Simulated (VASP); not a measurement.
A run of VASP 6.6.1:

The input INCAR:

```
SYSTEM = HfTi3N4
PREC = Accurate ; ENCUT = 520
EDIFF = 1E-7 ; ISMEAR = 0
SIGMA = 0.2 ; LREAL = .False.
LASPH = .True. ; NELM = 100
ALGO = Normal ; ISIF = 2
LWAVE = .False. ; LCHARG = .False.
GGA = PE ; NBANDS = 43
```

Contents of KPOINTS:

```
regular mesh
0
Gamma
  8 8 4
  0 0 0
```

POSCAR

```
HfTi3N4
1.0
    3.0770045698     -0.0000768224     -0.0006677753
   -0.0000762369      3.0772195129      0.0008574775
   -0.0021841218      0.0027935333      8.6597942658
Hf Ti N
1 3 4
Direct
    0.0000106750      0.0000063635      0.0000063098
    0.5000239147      0.4999742823      0.2641659680
   -0.0000055240      0.0000016025      0.4999988169
    0.4999704678      0.5000177390      0.7358339079
    0.0000159431     -0.0000125176      0.2559248849
    0.4999964764      0.5000002778      0.5000006076
   -0.0000219898      0.0000055310      0.7440754556
    0.5000100368      0.5000067214     -0.0000059507
```

Potentials or basis: VASP PAW PBE potentials, release 64 (Hf_pv, Ti_sv, N).

The run is started by

```sh
$ cat potpaw_PBE.64/Hf_pv/POTCAR potpaw_PBE.64/Ti_sv/POTCAR potpaw_PBE.64/N/POTCAR > POTCAR
$ mpirun -np 1 vasp_std > vasp.out
```

Hardware: 1 thread of Intel(R) Xeon(R) 6975P-C (Granite Rapids) (shared host).

Problem. How long does it take, and how much memory?

Solution. It took 4.1 min on 1 thread of Intel(R) Xeon(R) 6975P-C (Granite Rapids) (shared host), peak memory 0.49 GiB. Counts: scf iterations 20, k points 132.
